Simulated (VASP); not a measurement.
A convergence study with VASP on Sb (a7): a few settings are varied, all else stays as given below, so the limit is that of these other settings. The cell's lengths are 1 % over those of the tabulated start and one atom is moved, so it is off equilibrium.

```yaml
crystal:
  lattice:
    - [3.99691, -2.17655, 0.00000]
    - [3.99691, 2.17655, 0.00000]
    - [2.81166, 0.00000, 3.57873]
  atoms:
    - { symbol: Sb, position: [0.23350, 0.23350, 0.23350] }
    - { symbol: Sb, position: [0.77408, 0.77408, 0.76650] }
```

Computed with PBE GGA, VASP's PBE PAW potentials (set 64) (plane waves; VASP). The last row used: 550 eV cut-off, 8×8×8 Γ-centred mesh, first-order Methfessel-Paxton smearing of 0.10 eV, potentials Sb.

| setting | E (eV/atom) | pressure (GPa) | largest force (eV/Å) | electronic steps |
|---|---|---|---|---|
| ALGO = Normal, EDIFF = 1E-2 | -4.1339 | 1.89 | 0.335 | 6 |
| ALGO = Normal, EDIFF = 1E-3 | -4.1334 | 1.76 | 0.349 | 8 |
| ALGO = Normal, EDIFF = 1E-4 | -4.1334 | 1.77 | 0.349 | 9 |
| ALGO = Normal, EDIFF = 1E-5 | -4.1334 | 1.77 | 0.350 | 10 |
| ALGO = Normal, EDIFF = 1E-6 | -4.1334 | 1.77 | 0.350 | 10 |
| ALGO = Normal, EDIFF = 1E-7 | -4.1334 | 1.76 | 0.350 | 11 |
| ALGO = Normal, EDIFF = 1E-8 | -4.1334 | 1.76 | 0.350 | 14 |
| ALGO = Normal, EDIFF = 1E-9 | -4.1334 | 1.76 | 0.350 | 16 |
| ALGO = Fast, EDIFF = 1E-2 | -4.1339 | 1.87 | 0.337 | 6 |
| ALGO = Fast, EDIFF = 1E-3 | -4.1334 | 1.79 | 0.356 | 8 |
| ALGO = Fast, EDIFF = 1E-4 | -4.1334 | 1.76 | 0.348 | 9 |
| ALGO = Fast, EDIFF = 1E-5 | -4.1334 | 1.76 | 0.350 | 10 |
| ALGO = Fast, EDIFF = 1E-6 | -4.1334 | 1.76 | 0.350 | 11 |
| ALGO = Fast, EDIFF = 1E-7 | -4.1334 | 1.76 | 0.350 | 13 |
| ALGO = Fast, EDIFF = 1E-8 | -4.1334 | 1.76 | 0.350 | 15 |
| ALGO = Fast, EDIFF = 1E-9 | -4.1334 | 1.76 | 0.350 | 20 |
| ALGO = All, EDIFF = 1E-2 | -4.1323 | 1.68 | 0.307 | 6 |
| ALGO = All, EDIFF = 1E-3 | -4.1334 | 1.78 | 0.352 | 8 |
| ALGO = All, EDIFF = 1E-4 | -4.1334 | 1.76 | 0.349 | 9 |
| ALGO = All, EDIFF = 1E-5 | -4.1334 | 1.76 | 0.349 | 10 |
| ALGO = All, EDIFF = 1E-6 | -4.1334 | 1.76 | 0.349 | 11 |
| ALGO = All, EDIFF = 1E-7 | -4.1334 | 1.76 | 0.349 | 12 |
| ALGO = All, EDIFF = 1E-8 | -4.1334 | 1.76 | 0.349 | 13 |
| ALGO = All, EDIFF = 1E-9 | -4.1334 | 1.76 | 0.349 | 15 |

Left out are rungs that failed or repeat a setting and relaxations that didn't move; long series are thinned to 24 rows.

The compound is Sb in the a7 structure. The cell was not relaxed at this level, it is distorted from the ideal structure.
